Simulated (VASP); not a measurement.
Level of theory: r2SCAN meta-GGA with spin-orbit coupling, VASP's PBE PAW potentials (set 64) (plane waves; VASP 6.6.1).

Input for VASP

KPOINTS:
```
Automatic mesh
0
Gamma
11 11 11
0 0 0
```

### KPOINTS_OPT
```
k-points along high-symmetry lines
8
Line-mode
Reciprocal
  0.000000   0.000000   0.000000 ! GAMMA
 -0.500000  -0.500000   0.000000 ! X

 -0.500000  -0.500000   0.000000 ! X
 -0.375000  -0.375000   0.250000 ! U

 -0.375000   0.000000   0.375000 ! K
  0.000000   0.000000   0.000000 ! GAMMA

  0.000000   0.000000   0.000000 ! GAMMA
  0.000000   0.000000   0.500000 ! L

  0.000000   0.000000   0.500000 ! L
 -0.500000  -0.250000   0.250000 ! W

 -0.500000  -0.250000   0.250000 ! W
 -0.500000  -0.500000   0.000000 ! X
```

### INCAR
```
SYSTEM = ZnNi
PREC = Accurate; ENCUT = 400; LREAL = .FALSE.
LASPH = .TRUE.
EDIFF = 1E-6; NELM = 100; ALGO = Normal
LMAXMIX = 4; LMIXTAU = .TRUE.
ISMEAR = 0; SIGMA = 0.05
METAGGA = R2SCAN; GGA_COMPAT = .FALSE.
MAGMOM = 0 0 0 0 0 0
LSORBIT = .TRUE.
LWAVE = .FALSE.; LCHARG = .FALSE.
```

File POSCAR:
```
ZnNi
1
    0.0000000000     2.6318272500     2.6318272500
    2.6318272500     0.0000000000     2.6318272500
    2.6318272500     2.6318272500     0.0000000000
Zn Ni
1 1
Direct
  0.2500000000   0.2500000000   0.2500000000
  0.0000000000   0.0000000000   0.0000000000
```

POTCAR, in this order: Zn Ni (PBE.64 set). Program: vasp_ncl.

Output

### OUTCAR
```
 ion  position               nearest neighbor table
   1  0.250  0.250  0.250-   2 2.28   2 2.28   2 2.28   2 2.28
   2  0.000  0.000  0.000-   1 2.28   1 2.28   1 2.28   1 2.28
  LATTYP: Found a face centered cubic cell.
 ALAT       =     5.2636545000
 Subroutine PRICEL returns:
 Original cell was already a primitive cell.
 Subroutine GETGRP returns: Found 24 space group operations
The static configuration has the point symmetry T_d .
The dynamic configuration has the point symmetry T_d .
The overall configuration has the point symmetry T_d .
 Subroutine INISYM returns: Found 24 space group operations
 Subroutine IBZKPT returns following result:
 Found     91 irreducible k-points:

 Following reciprocal coordinates:
            Coordinates               Weight
  0.000000  0.000000  0.000000      1.000000
  0.090909  0.000000  0.000000      4.000000
 -0.090909  0.000000  0.000000      4.000000
  0.181818  0.000000  0.000000      4.000000
 -0.181818  0.000000  0.000000      4.000000
  0.272727  0.000000  0.000000      4.000000
 -0.272727  0.000000  0.000000      4.000000
  0.363636  0.000000  0.000000      4.000000
 -0.363636  0.000000  0.000000      4.000000
  0.454545  0.000000  0.000000      4.000000
 -0.454545  0.000000  0.000000      4.000000
  0.090909  0.090909  0.000000      6.000000
  0.181818  0.090909  0.000000     12.000000
 -0.181818 -0.090909  0.000000     12.000000
  0.272727  0.090909  0.000000     12.000000
 -0.272727 -0.090909  0.000000     12.000000
  0.363636  0.090909  0.000000     12.000000
 -0.363636 -0.090909  0.000000     12.000000
  0.454545  0.090909  0.000000     12.000000
 -0.454545 -0.090909  0.000000     12.000000
 -0.454545  0.090909  0.000000     12.000000
  0.454545 -0.090909  0.000000     12.000000
 -0.363636  0.090909  0.000000     12.000000
  0.363636 -0.090909  0.000000     12.000000
 -0.272727  0.090909  0.000000     12.000000
  0.272727 -0.090909  0.000000     12.000000
 -0.181818  0.090909  0.000000     12.000000
  0.181818 -0.090909  0.000000     12.000000
 -0.090909  0.090909  0.000000     12.000000
  0.181818  0.181818  0.000000      6.000000
  0.272727  0.181818  0.000000     12.000000
 -0.272727 -0.181818  0.000000     12.000000
  0.363636  0.181818  0.000000     12.000000
 -0.363636 -0.181818  0.000000     12.000000
  0.454545  0.181818  0.000000     12.000000
 -0.454545 -0.181818  0.000000     12.000000
 -0.454545  0.181818  0.000000     12.000000
  0.454545 -0.181818  0.000000     12.000000
 -0.363636  0.181818  0.000000     12.000000
  0.363636 -0.181818  0.000000     12.000000
   k-points           NKPTS =     91   k-points in BZ     NKDIM =     91   number of bands    NBANDS=     30
   number of dos      NEDOS =    301   number of ions     NIONS =      2
   total plane-waves  NPLWV =  13824
   dimension x,y,z NGX =    24 NGY =   24 NGZ =   24
   dimension x,y,z NGXF=    48 NGYF=   48 NGZF=   48
   ions per type =               1   1
   PREC   = accura    normal or accurate (medium, high low for compatibility)
   ISTART =      0    job   : 0-new  1-cont  2-samecut
   ICHARG =      2    charge: 1-file 2-atom 10-const
   ISPIN  =      1    spin polarized calculation?
   LNONCOLLINEAR =      T non collinear calculations
   LSORBIT =      T    spin-orbit coupling
   INIWAV =      1    electr: 0-lowe 1-rand  2-diag
   ENCUT  =  400.0 eV  29.40 Ry    5.42 a.u.   6.07  6.07  6.07*2*pi/ulx,y,z
   NELM   =    100;   NELMIN=  2; NELMDL= -5     # of ELM steps
   EDIFF  = 0.1E-05   stopping-criterion for ELM
   LREAL  =      F    real-space projection
   NLSPLINE    = F    spline interpolate recip. space projectors
...
```

File OSZICAR:
```
       N       E                     dE             d eps       ncg     rms          rms(c)
DAV:   1     0.114872317837E+03    0.11487E+03   -0.90321E+03  5460   0.175E+03
DAV:   2    -0.128695998503E+02   -0.12774E+03   -0.12270E+03  5472   0.351E+02
DAV:   3    -0.224783696199E+02   -0.96088E+01   -0.94286E+01  6108   0.117E+02
DAV:   4    -0.226281454559E+02   -0.14978E+00   -0.14971E+00  6006   0.150E+01
DAV:   5    -0.226320411194E+02   -0.38957E-02   -0.38956E-02  6926   0.209E+00    0.777E+00
DAV:   6    -0.211966060087E+02    0.14354E+01   -0.15340E+01  6090   0.773E+01    0.135E+01
DAV:   7    -0.190061739869E+02    0.21904E+01   -0.50531E+00  6054   0.572E+01    0.395E+00
DAV:   8    -0.190087546571E+02   -0.25807E-02   -0.10243E+00  6278   0.147E+01    0.156E+00
DAV:   9    -0.189985299091E+02    0.10225E-01   -0.35887E-02  5494   0.254E+00    0.840E-01
DAV:  10    -0.190193833235E+02   -0.20853E-01   -0.25586E-02  5592   0.254E+00    0.256E-01
DAV:  11    -0.190201619901E+02   -0.77867E-03   -0.16934E-03  6054   0.450E-01    0.122E-01
DAV:  12    -0.190205635574E+02   -0.40157E-03   -0.70913E-04  5576   0.413E-01    0.343E-02
DAV:  13    -0.190206178391E+02   -0.54282E-04   -0.19121E-04  5894   0.275E-01    0.310E-02
DAV:  14    -0.190206194178E+02   -0.15787E-05   -0.46311E-05  6938   0.108E-01    0.828E-03
DAV:  15    -0.190206208890E+02   -0.14712E-05   -0.73788E-06  7290   0.406E-02    0.637E-03
DAV:  16    -0.190206219456E+02   -0.10566E-05   -0.96550E-07  3810   0.174E-02    0.204E-03
DAV:  17    -0.190206219569E+02   -0.11236E-07   -0.38921E-07  2868   0.932E-03
   1 F= -.19020622E+02 E0= -.19020382E+02  d E =-.479813E-03  mag=     0.0000     0.0000    -0.0000
       N       E                     dE             ncg
```

OUTCAR:
```
------------------------ aborting loop because EDIFF is reached ----------------------------------------
  FORCE on cell =-STRESS in cart. coord.  units (eV):
  Direction    XX          YY          ZZ          XY          YZ          ZX
  --------------------------------------------------------------------------------------
  Total       -0.0152836     -0.0152836     -0.0152836      0.0000000      0.0000000      0.0000000
  in kB       -0.6716351     -0.6716351     -0.6716351      0.0000000      0.0000000      0.0000000
  external PRESSURE =      -0.6716351 kB  Pullay stress =       0.0000000 kB
  volume of cell :       36.46
      direct lattice vectors                 reciprocal lattice vectors
     0.000000000  2.631827250  2.631827250    -0.189982074  0.189982074  0.189982074
     2.631827250  0.000000000  2.631827250     0.189982074 -0.189982074  0.189982074
     2.631827250  2.631827250  0.000000000     0.189982074  0.189982074 -0.189982074
 POSITION                                       TOTAL-FORCE (eV/Angst)
 -----------------------------------------------------------------------------------
      1.31591      1.31591      1.31591        -0.000000     -0.000000     -0.000000
      0.00000      0.00000      0.00000         0.000000      0.000000      0.000000
 -----------------------------------------------------------------------------------
    total drift:                               -0.000003     -0.000003     -0.000003
  FREE ENERGIE OF THE ION-ELECTRON SYSTEM (eV)
  ---------------------------------------------------
  free  energy   TOTEN  =       -19.0206219569 eV

  energy  without entropy=      -19.0201421441  energy(sigma->0) =      -19.02038205

 Ion:    1  E_soc:     -0.0095092

 Ion:    2  E_soc:     -0.0183699
```
(Selected blocks of OUTCAR.)

The structure comes from a ZnNi entry (F-43m, zinc-blende type) of the Crystallography Open Database. Treat it as a hypothetical phase: the known equiatomic Ni-Zn alloy has CsCl-type and tetragonal CuAu-type structures. The run starts from zero moments, so it doesn't test whether a magnetic state lies lower. It was relaxed first, which changed the volume by -8 %.
